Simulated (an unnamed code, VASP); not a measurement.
# Te2Mo (2H-MoTe2 bilayer, 2H (AA')): VASP beside the unnamed code

One calculation is typed for both programs; each brings its own data sets. How far apart do they land? The cell is taken from a series of runs on this material, whose earlier steps may have relaxed, scaled, displaced or heated it; both programs get it as it stands.

Calculated with the unnamed code; plane waves, with VASP 6.6.1 beside it; PBE with D3(BJ).

### Step 1. Starting point

The cell holds 6 atoms: 4 Te and 2 Mo. Its edges and angles: a = 3.500 Å, b = 3.500 Å, c = 28.485 Å, α = 90.0°, β = 90.0°, γ = 120.0°. Vacuum lies along c.

### Step 2. The unnamed code: single point, PBE with D3(BJ)

The unnamed code runs on its default PAW (the set named soft_2) files.

With cell and atoms fixed, the geometry can't cause a difference; cores, projectors, grids and the points listed under the comparison can.

Input file input.yaml:

```yaml
crystal:
  lattice:
    - [3.5003073275, 0.0, 0.0]
    - [-1.7501536638, 3.0313550667, 0.0]
    - [0.0, 0.0, 28.4849415547]
  atoms:
    - { symbol: Te, position: [0.3333333333, 0.6666666667, 0.3159564145] }
    - { symbol: Mo, position: [0.0, 0.0, 0.3797222732] }
    - { symbol: Te, position: [0.3333333333, 0.6666666667, 0.4435520994] }
    - { symbol: Te, position: [0.0, 0.0, 0.5564479006] }
    - { symbol: Mo, position: [0.3333333333, 0.6666666667, 0.6202777268] }
    - { symbol: Te, position: [0.0, 0.0, 0.6840435855] }
kpoints:
  mp_grid: { grid: [18, 18, 1] }
  band_path:
    path: [[0, 0, 0], [0.5, 0, 0], [0.33333333, 0.33333333, 0], [0, 0, 0]]
    npoints: 16
hamiltonian:
  xc: pbe
  dispersion: d3bj
scf:
  occupations: { method: fermi_dirac, width: 0.02585 }
  convergence: { dr2_threshold: 1.0e-10 }
efield:
  axis: 3
  dipole_correction: true
  ramp_position: 0.97
  ramp_width: 0.06
  amplitude: 0
output:
  dos: { projected: true, e_range: [-6, 5] }
  write_potential: true
  write_density: true
  volumetric_format: npy
  elf: true
```

Run with:

```console
dft run input.yaml --threads 4 --pin off --max-ram 8192MiB --backend cpu --events-out ev --progress --plain --runs-dir out
```

Numbers of over 12 decimals in the logs are rounded to 6 here.

Log:

```text
Engine: dft, x86_64-unknown-linux-gnu
Pseudopotentials: kind: paw
Pseudopotential: Te, paw, valence charge 16, recommended cutoff 420 eV (normal), Te.paw
Pseudopotential: Mo, paw, valence charge 14, recommended cutoff 420 eV (normal), Mo.paw
Functional definition: PBE
  parameter kappa = 0.804
  parameter beta = 0.066725
  exchange = pbe_x(kappa = kappa, mu = beta*pi^2/3)
  correlation = pbe_c(beta = beta)
Crystal: 6 atoms, lattice volume = 302.244 Å³
Basis set: ecut = 420 eV, 5885 PW (Γ)
Bands: 56, of which v1, the nominal top of the filled ones, is band 46 counted from 1 (45 counted from 0)
Symmetry: 6 space group operations
k-points: 37 of 324 (time reversal used)
Non-local potential: Te, projectors of the file, l = 0: 2, l = 1: 2, l = 2: 2, l = 3: 2
Non-local potential: Mo, projectors of the file, l = 0: 3, l = 1: 2, l = 2: 2, l = 3: 1
PAW form: soft (Blöchl's): semilocal exchange-correlation on the pseudo side does not see the compensation charge
PAW one-centre angular grid: Te, 590 points (default); XC on 64 Gauss nodes
PAW one-centre angular grid: Mo, 590 points (default); XC on 64 Gauss nodes
Initial density: superposition of atomic densities (neutral atoms: chi_scale 0, normalization atom), corrected by the library's trained network
Initial wavefunctions: pseudopotential atomic-orbital guess
Functional: x = pbe(κ = 0.804, μ = 0.219515), c = pbe(β = 0.066725)
SCF iter   1: F=—  HF=-37836.219557 eV  |F-HF|=—  |Δ(HF+E_count)|=         —  Δρ=3.37e-3  dr2=1.09e-1  ethr=1.77e-3  p=0.000 e·Å  D=2.11e-13 V/Å  ΔV_dip=-0.00 eV  dr2_dipole=1.08e-7  V_vac-E_F(+/−)=4.24/4.24 eV  ⟨swp⟩=11.9  Hψ=9621  notcnv=0  defer=10
efield: sawtooth ramp at fractional position 0.9700 (set: `efield.ramp_position`, or a place that a band, a saddle search or an elastic batch's reference lends), width 0.0600; the density the first Hamiltonian is built on has a dipole p = 0.000 e·Å; the dipole correction subtracts the counter field D = 2.11e-13 V/Å, which shifts the + side's vacuum level by -0.00 eV against the − side's; the planar-averaged density in the ramp window peaks in size at 3.7e-5 e/Å³
preconditioner: auto → Resta (q_TF=auto, 2.238 Å⁻¹)  ε∞=4.0  [insulator: Δε(μ)=0.804 eV  Ē_g=7.343 eV  σ=0.026 eV  W_gap=1.00  n_scr=62 (ndim 8)  ℏωp=12.8 eV  f_vac=0.506  D(μ)=0.00/eV (n_scr^D=0)  ε∞_Penn≈4.0  vacuum switching on, ρ_ref=3.9e-3 e/Å³]
SCF iter   2: F=—  HF=-37836.224731 eV  |F-HF|=—  |Δ(HF+E_count)|=   5.17e-3  Δρ=2.12e-3  dr2=7.29e-2  ethr=1.19e-4  p=0.000 e·Å  D=4.50e-5 V/Å  ΔV_dip=-0.00 eV  dr2_dipole=5.65e-7  V_vac-E_F(+/−)=4.43/4.43 eV  ⟨swp⟩=3.1  Hψ=3306  notcnv=0  defer=114
SCF iter   3: F=—  HF=-37836.220638 eV  |F-HF|=—  |Δ(HF+E_count)|=   4.09e-3  Δρ=1.46e-3  dr2=2.47e-3  ethr=7.92e-5  p=-0.000 e·Å  D=-8.85e-6 V/Å  ΔV_dip=0.00 eV  dr2_dipole=1.58e-8  V_vac-E_F(+/−)=4.31/4.31 eV  ⟨swp⟩=2.6  Hψ=2564  notcnv=0  defer=114
SCF iter   4: F=—  HF=-37836.223584 eV  |F-HF|=—  |Δ(HF+E_count)|=   2.95e-3  Δρ=2.98e-4  dr2=1.40e-4  ethr=2.68e-6  p=0.000 e·Å  D=5.02e-5 V/Å  ΔV_dip=-0.00 eV  dr2_dipole=6.65e-7  V_vac-E_F(+/−)=4.27/4.27 eV  ⟨swp⟩=2.1  Hψ=2788  notcnv=0  defer=114
SCF iter   5: F=—  HF=-37836.223744 eV  |F-HF|=—  |Δ(HF+E_count)|=   1.60e-4  Δρ=7.11e-5  dr2=4.31e-5  ethr=1.52e-7  p=-0.000 e·Å  D=-9.62e-5 V/Å  ΔV_dip=0.00 eV  dr2_dipole=2.59e-6  V_vac-E_F(+/−)=4.26/4.26 eV  ⟨swp⟩=2.2  Hψ=2857  notcnv=0  defer=114
SCF iter   6: F=—  HF=-37836.223748 eV  |F-HF|=—  |Δ(HF+E_count)|=   3.96e-6  Δρ=5.03e-5  dr2=2.16e-5  ethr=4.68e-8  p=0.000 e·Å  D=8.46e-5 V/Å  ΔV_dip=-0.00 eV  dr2_dipole=1.95e-6  V_vac-E_F(+/−)=4.26/4.26 eV  ⟨swp⟩=2.1  Hψ=2405  notcnv=0  defer=114
SCF iter   7: F=—  HF=-37836.223750 eV  |F-HF|=—  |Δ(HF+E_count)|=   1.58e-6  Δρ=2.38e-5  dr2=4.25e-6  ethr=2.35e-8  p=-0.000 e·Å  D=-5.26e-6 V/Å  ΔV_dip=0.00 eV  dr2_dipole=7.51e-9  V_vac-E_F(+/−)=4.26/4.26 eV  ⟨swp⟩=1.8  Hψ=2143  notcnv=0  defer=114
SCF iter   8: F=—  HF=-37836.223899 eV  |F-HF|=—  |Δ(HF+E_count)|=   1.50e-4  Δρ=1.30e-5  dr2=2.17e-6  ethr=4.62e-9  p=0.000 e·Å  D=4.06e-5 V/Å  ΔV_dip=-0.00 eV  dr2_dipole=4.47e-7  V_vac-E_F(+/−)=4.26/4.26 eV  ⟨swp⟩=2.0  Hψ=2568  notcnv=0  defer=114
SCF iter   9: F=—  HF=-37836.223899 eV  |F-HF|=—  |Δ(HF+E_count)|=   9.39e-8  Δρ=4.48e-6  dr2=1.15e-7  ethr=2.35e-9  p=0.000 e·Å  D=6.22e-6 V/Å  ΔV_dip=-0.00 eV  dr2_dipole=9.96e-9  V_vac-E_F(+/−)=4.26/4.26 eV  ⟨swp⟩=1.9  Hψ=2243  notcnv=0  defer=114
SCF iter  10: F=—  HF=-37836.223899 eV  |F-HF|=—  |Δ(HF+E_count)|=   3.99e-8  Δρ=1.18e-6  dr2=7.87e-9  ethr=1.25e-10  p=0.000 e·Å  D=1.03e-6 V/Å  ΔV_dip=-0.00 eV  dr2_dipole=2.85e-10  V_vac-E_F(+/−)=4.26/4.26 eV  ⟨swp⟩=2.0  Hψ=2565  notcnv=0  defer=114
SCF iter  11: F=—  HF=-37836.223899 eV  |F-HF|=—  |Δ(HF+E_count)|=   1.91e-9  Δρ=2.85e-7  dr2=6.48e-10  ethr=8.56e-12  p=-0.000 e·Å  D=-7.60e-8 V/Å  ΔV_dip=0.00 eV  dr2_dipole=1.74e-12  V_vac-E_F(+/−)=4.26/4.26 eV  ⟨swp⟩=2.2  Hψ=2901  notcnv=0  defer=114
SCF iter  12: F=—  HF=-37836.223899 eV  |F-HF|=—  |Δ(HF+E_count)|=  1.31e-10  Δρ=1.43e-7  dr2=6.51e-10  ethr=1.00e-12  p=0.000 e·Å  D=1.06e-7 V/Å  ΔV_dip=-0.00 eV  dr2_dipole=3.30e-12  V_vac-E_F(+/−)=4.26/4.26 eV  ⟨swp⟩=12.8  Hψ=6487  notcnv=0
SCF iter  13: F=-37836.223899 eV  HF=-37836.223899 eV  |F-HF|=3.64e-11  |Δ(HF+E_count)|=  1.46e-11  Δρ=4.85e-8  dr2=1.81e-11  ethr=1.00e-12  p=-0.000 e·Å  D=-8.14e-8 V/Å  ΔV_dip=0.00 eV  dr2_dipole=1.10e-12  V_vac-E_F(+/−)=4.26/4.26 eV  ⟨swp⟩=2.0  Hψ=4450  notcnv=0
SCF 1 converged in 13 iterations: F = -37836.223899 eV  dr2 = 1.81e-11
  greatest PAW one-centre occupation: 0.998 electrons in one spin orbital (limit 2), on the Mo atom at site 1 (counted from 0), in its partial waves of l = 0
NSCF: frozen V_eff on 49 k-points
efield: sawtooth ramp at fractional position 0.9700 (kept from the solve that this one continues, or follows in the run), width 0.0600; the density the first Hamiltonian is built on has a dipole p = -0.000 e·Å; the dipole correction subtracts the counter field D = -8.14e-8 V/Å, which shifts the + side's vacuum level by +0.00 eV against the − side's; the planar-averaged density in the ramp window peaks in size at 6.0e-6 e/Å³
WARN: The output density's exchange-correlation potential varies sharply where the density is thin. Do not read a vacuum level from v_tot or v_xc, or from such a field of the output density. On a cell that repeats whose density bears no net charge and no dipole along the vacuum's axis use v_es (v_loc + v_h of the components); under efield.dipole_correction with no amplitude use v_es + v_field, which holds any externa [...]
SCF converged after 13 iterations
Free energy (F): -37836.223899 eV
Harris-Foulkes:  -37836.223899 eV  (|F-HF|=3.64e-11)
Internal energy: -37836.223899 eV  (E = F + TS)
E sigma→0 (E₀):  -37836.223899 eV
Fermi energy:    4.246525 eV
Dipole field:    D = 0.000001 V/Å  (p = 0.000002 e·Å, saw-weighted, corrected)
Work function:   Φ+ = 4.2590 eV   Φ− = 4.2590 eV
Levels:          The Fermi level and band energies are counted from a zero that moves with the ramp; work functions are not
--- Per-component energies (eV) ---
  E_band       = -1939.099551
  E_kinetic    = 1609.654667
  E_local      = -107223.562911  (includes V_loc(G=0)·N_el)
  E_nonlocal   = -952.650241
  E_hartree    = 53657.542045
  E_xc         = -865.985352
  E_vxc        = -877.196892  (∫ρ·V_xc dr)
  E_paw        = -25053.964046  (= ΣΔE_a)
  E_vpaw       = -1810.427857  (= ΣTr[D̂ρ^β])
  E_aug_tail   = -0.000598  (compensation charges beyond the density's cutoff)
  E_efield     = 0.000000  (sawtooth field / dipole correction)
  E_vefield    = 0.000000  (∫n·V_field dr)
  E_ewald      = 40995.592380
  E_disp       = -2.849844  (pairwise vdW)
  E_smearing   = -0.000000  (= −TS)
  E_closure    = 0.000000  (closes the sum)
  Σ components = -37836.223899   (vs F -37836.223899, Δ=0.00e0)
--- Band table (eV; the first three rows and the last of 37) ---
  k-point 0: bands = [... 42 lower, 2.8689, 2.8689, 2.9564, 3.8374, 6.7820, 6.7820, 6.9012, 6.9012, ... 6 higher]
  k-point 1: bands = [... 42 lower, 2.8407, 2.9142, 2.9905, 3.8253, 6.5849, 6.6979, 6.7753, 6.8260, ... 6 higher]
  k-point 2: bands = [... 42 lower, 2.7832, 2.9737, 3.0202, 3.7303, 6.2169, 6.2489, 6.2903, 6.3612, ... 6 higher]
  k-point 36: bands = [... 42 lower, 1.8912, 1.8912, 3.5741, 3.7342, 4.8755, 4.8755, 5.1562, 5.7478, ... 6 higher]
```

Run time: 20 s. Hardware: 4 threads of AMD EPYC 9R14 (Zen 4), shared host; peak memory 1.1 GiB.

The column dr2 measures how far the density is from self-consistency, as an energy; F and HF (Harris–Foulkes) agree once it is small.

### Step 3. VASP: single point, PBE with D3(BJ)

The same cell, functional, mesh and smearing now go to VASP, with its own data sets.

Lines of VASP's logs that name or quote its potential files are left out.

Input file INCAR:

```
SYSTEM = Te2Mo
PREC = Accurate
ENCUT = 400
EDIFF = 1E-06
NELM = 120
ISMEAR = -1
SIGMA = 0.02585
LREAL = .FALSE.
ALGO = Normal
GGA = PE
IVDW = 12
NBANDS = 32
LASPH = .TRUE.
LORBIT = 11
LWAVE = .FALSE.
LCHARG = .FALSE.
ISIF = 2
LDIPOL = .TRUE.
IDIPOL = 3
DIPOL = 0.5 0.5 0.5
LVHAR = .TRUE.
GGA_COMPAT = .FALSE.
EFERMI = MIDGAP
NELMDL = -8
KPAR = 2
```

Input file POSCAR:

```
Te2Mo
1.0
    3.5003073275      0.0000000000      0.0000000000
   -1.7501536638      3.0313550667      0.0000000000
    0.0000000000      0.0000000000     28.4849415547
Te Mo
4 2
Direct
    0.3333333333      0.6666666666      0.3159564145
    0.3333333333      0.6666666666      0.4435520994
    0.9999999999      1.0000000000      0.5564479006
    0.9999999999      1.0000000000      0.6840435855
    0.9999999999      1.0000000000      0.3797222732
    0.3333333333      0.6666666666      0.6202777268
```

Input file KPOINTS:

```
Automatic mesh
0
Gamma
18 18 1
0 0 0
```

PAW data sets: Te and Mo_sv (PBE family, release 64).

Run with:

```console
mpirun -np 2 vasp_std
```

Log:

```text
[banner, memory and clock lines left out]
running    2 mpi-ranks, on    1 nodes
 distrk:  each k-point on    1 cores,    2 groups
 distr:  one band on    1 cores,    1 groups

 POSCAR found type information on POSCAR TeMo
 POSCAR found :  2 types and       6 ions
 LDA part: xc-table for (Slater+PW92), standard interpolation
 POSCAR, INCAR and KPOINTS ok, starting setup
 FFT: planning ... GRIDC
 FFT: planning ... GRID_SOFT
 FFT: planning ... GRID
 WAVECAR not read
 entering main loop
       N       E                     dE             d eps       ncg     rms          rms(c)
DAV:   1     0.334613697450E+03    0.33461E+03   -0.23502E+04  3088   0.108E+03
DAV:   2    -0.141945286363E+02   -0.34881E+03   -0.34150E+03  3024   0.267E+02
DAV:   3    -0.363862693153E+02   -0.22192E+02   -0.21864E+02  2976   0.599E+01
DAV:   4    -0.372399458208E+02   -0.85368E+00   -0.84909E+00  3488   0.113E+01
DAV:   5    -0.372532246474E+02   -0.13279E-01   -0.13268E-01  3064   0.162E+00
DAV:   6    -0.372536657943E+02   -0.44115E-03   -0.44105E-03  3504   0.249E-01
DAV:   7    -0.372536749085E+02   -0.91142E-05   -0.91139E-05  3048   0.399E-02
DAV:   8    -0.372536752677E+02   -0.35918E-06   -0.35914E-06  2744   0.660E-03    0.217E+01
DAV:   9    -0.364604024520E+02    0.79327E+00   -0.76107E+00  2624   0.140E+01    0.877E+00
DAV:  10    -0.364921248573E+02   -0.31722E-01   -0.83719E+00  2576   0.120E+01    0.659E+00
DAV:  11    -0.359704364150E+02    0.52169E+00   -0.19026E+00  2728   0.642E+00    0.312E+00
DAV:  12    -0.359789823052E+02   -0.85459E-02   -0.38263E-01  3088   0.273E+00    0.148E+00
DAV:  13    -0.359619203376E+02    0.17062E-01   -0.82064E-02  2816   0.143E+00    0.376E-01
DAV:  14    -0.359618385221E+02    0.81816E-04   -0.53087E-03  3240   0.366E-01    0.256E-01
[...]
DAV:  22    -0.359619751856E+02   -0.39577E-04   -0.15454E-06  1984   0.325E-03    0.750E-03
DAV:  23    -0.359619971116E+02   -0.21926E-04   -0.91731E-07  1952   0.292E-03    0.278E-03
DAV:  24    -0.359620041726E+02   -0.70611E-05   -0.74710E-07  1776   0.306E-03    0.350E-03
DAV:  25    -0.359620081272E+02   -0.39546E-05   -0.36663E-07  1832   0.153E-03    0.264E-03
DAV:  26    -0.359620097622E+02   -0.16350E-05   -0.80437E-08  1608   0.908E-04    0.112E-03
DAV:  27    -0.359620123883E+02   -0.26262E-05   -0.16460E-07  1544   0.165E-03    0.175E-03
DAV:  28    -0.359620134343E+02   -0.10460E-05   -0.34609E-08  1464   0.570E-04    0.125E-03
DAV:  29    -0.359620142247E+02   -0.79036E-06   -0.26789E-08  1536   0.397E-04
   1 F= -.38811428E+02 E0= -.38811428E+02  d E =-.466131E-08
```

From OUTCAR (step 3):

```text
ion  position               nearest neighbor table
   1  0.333  0.667  0.316-   5 2.72   5 2.72   5 2.72   2 3.63
   2  0.333  0.667  0.444-   5 2.72   5 2.72   5 2.72   1 3.63
   3  1.000  0.000  0.556-   6 2.72   6 2.72   6 2.72   4 3.63
   4  1.000  0.000  0.684-   6 2.72   6 2.72   6 2.72   3 3.63
   5  1.000  0.000  0.380-   1 2.72   1 2.72   1 2.72   2 2.72   2 2.72   2 2.72
   6  0.333  0.667  0.620-   4 2.72   4 2.72   4 2.72   3 2.72   3 2.72   3 2.72

  LATTYP: Found a hexagonal cell.
 ALAT       =     3.5003073275
 C/A-ratio  =     8.1378401636

 Subroutine GETGRP returns: Found 12 space group operations
 (whereof  6 operations were pure point group operations)

The static configuration has the point symmetry C_3v.
 The point group associated with its full space group is D_3d.

 Found     37 irreducible k-points:

   k-points           NKPTS =     37   k-points in BZ     NKDIM =     37   number of bands    NBANDS=     32

   dimension x,y,z NGX =    24 NGY =   24 NGZ =  192
   dimension x,y,z NGXF=    48 NGYF=   48 NGZF=  384

   ENCUT  =  400.0 eV  29.40 Ry    5.42 a.u.   5.71  5.71 46.45*2*pi/ulx,y,z

   NELECT =      52.0000    total number of electrons

 k-points in reciprocal lattice and weights: Automatic mesh
   0.00000000  0.00000000  0.00000000       0.003
   0.05555556  0.00000000  0.00000000       0.019
   0.11111111  0.00000000  0.00000000       0.019
   0.16666667  0.00000000  0.00000000       0.019
   0.22222222  0.00000000  0.00000000       0.019
   0.27777778  0.00000000  0.00000000       0.019
   0.33333333 -0.00000000  0.00000000       0.019
   0.38888889 -0.00000000  0.00000000       0.019
   0.44444444  0.00000000  0.00000000       0.019
[...]
0.33333333  0.27777778  0.00000000       0.037
   0.33333333  0.33333333  0.00000000       0.006

 dipolmoment           0.000000      0.000000     -0.000000 electrons x Angstroem

 average (electrostatic) potential at core
       1 -92.6278       2 -92.6535       3 -92.6535       4 -92.6278       5 -79.8695
       6 -79.8695

 E-fermi :   2.1016

 k-point     1 :       0.0000    0.0000    0.0000
  band No.  band energies     occupation
    ...
     22       0.6904      2.00000
     23       0.7145      2.00000
     24       0.7145      2.00000
     25       0.8076      2.00000
     26       1.6952      2.00000
     27       4.6392      0.00000
     28       4.6392      0.00000
     29       4.7572      0.00000
     30       4.7572      0.00000
     31       4.9390      0.00000
    ...

 k-point     2 :       0.0556    0.0000    0.0000
  band No.  band energies     occupation
    ...
     22       0.6556      2.00000
     23       0.6875      2.00000
     24       0.7637      2.00000
     25       0.8416      2.00000
     26       1.6837      2.00000
     27       4.4408      0.00000
     28       4.5536      0.00000
     29       4.6333      0.00000
     30       4.6855      0.00000
     31       4.7913      0.00000
    ...

 k-point     3 :       0.1111    0.0000    0.0000
  band No.  band energies     occupation
    ...
     22       0.4948      2.00000
     23       0.6318      2.00000
     24       0.8268      2.00000
     25       0.8723      2.00000
     26       1.5901      2.00000
     27       4.0708      0.00000
     28       4.1046      0.00000
     29       4.1475      0.00000
     30       4.2172      0.00000
     31       4.4725      0.00000
    ...

 Edisp (eV)   -2.84941

  Total      -0.19754    -0.19754    -0.13633     0.00000     0.00000     0.00000
  in kB      -1.04716    -1.04716    -0.72266     0.00000     0.00000     0.00000
  external pressure =       -0.94 kB  Pullay stress =        0.00 kB

  energy-cutoff  :      400.00
  volume of cell :      302.24
      direct lattice vectors                 reciprocal lattice vectors
     3.500307327  0.000000000  0.000000000     0.285689200  0.164942737  0.000000000
    -1.750153664  3.031355067  0.000000000     0.000000000  0.329885473  0.000000000
     0.000000000  0.000000000 28.484941555     0.000000000  0.000000000  0.035106268

 POSITION                                       TOTAL-FORCE (eV/Angst)
 -----------------------------------------------------------------------------------
     -0.00000      2.02090      9.00000        -0.000000      0.000000     -0.013434
     -0.00000      2.02090     12.63456        -0.000000     -0.000000      0.016507
      3.50031      0.00000     15.85039         0.000000     -0.000000     -0.016507
      3.50031      0.00000     19.48494        -0.000000      0.000000      0.013434
      3.50031      0.00000     10.81637        -0.000000     -0.000000     -0.001394
     -0.00000      2.02090     17.66857         0.000000      0.000000      0.001394
 -----------------------------------------------------------------------------------
    total drift:                                0.000001      0.000001     -0.000000

  FREE ENERGIE OF THE ION-ELECTRON SYSTEM (eV)
  ---------------------------------------------------
  free  energy   TOTEN  =       -38.8114279831 eV

  energy  without entropy=      -38.8114279784  energy(sigma->0) =      -38.81142798

 vacuum level on the upper side and lower side of the slab         6.366         6.366

 total charge
# of ion       s       p       d       tot
------------------------------------------
    1        1.384   1.983   0.062   3.430
    2        1.387   1.977   0.066   3.430
    3        1.387   1.977   0.066   3.430
    4        1.384   1.983   0.062   3.430
    5        2.254   6.148   3.989  12.392
    6        2.254   6.148   3.989  12.392
--------------------------------------------------
tot         10.051  20.217   8.235  38.503

[... 3 further parts left out ...]
```

### Step 4. Comparison

Known differences besides the potentials themselves: the data sets hold 92 valence electrons in the unnamed code (on its default PAW (the set named soft_2) files) and 52 in VASP; the cutoff is 420 eV in the unnamed code and 400 eV in VASP. Total energies have different zeros and are not compared.

The two programs side by side:

```
              quantity  unnamed  VASP  difference
gap on the k mesh (eV)   0.841  0.835      +0.006
```

A gap on the mesh is an upper bound, since the band edges may lie between its points. Where the cell holds vacuum, a pressure given here is an average over it and none of the material.

### Step 5. What came out

```yaml
difference_in_gap_on_the_k_mesh_single_point_pbe_with_d3_bj: 0.0060 eV
```

**Reading.** The difference in gap on the k mesh is 0.0060 eV (single point, PBE with D3(BJ)), within the 0.08 eV picked in this series as the mark of a large difference. The data sets hold unlike numbers of valence electrons (92 in the unnamed code and 52 in VASP), so part of the differences may come from the potentials. How closely two codes agree says nothing of how well the functional describes the real material.

[Lines on the potential files, build, host, timing and source positions are cut from VASP's logs without a mark.]

[Logs are printed without paths, hosts, clocks, repeated set-up lines and the standing remarks that a program may print on its own settings, such as how far it seeks lower states.]

[Hosts, paths, dates, database ids (printed as entryN), source tags and the programs' standing remarks are cut or masked in the printed files.]

[VASP runs that did not converge can be left out without a line of their own.]
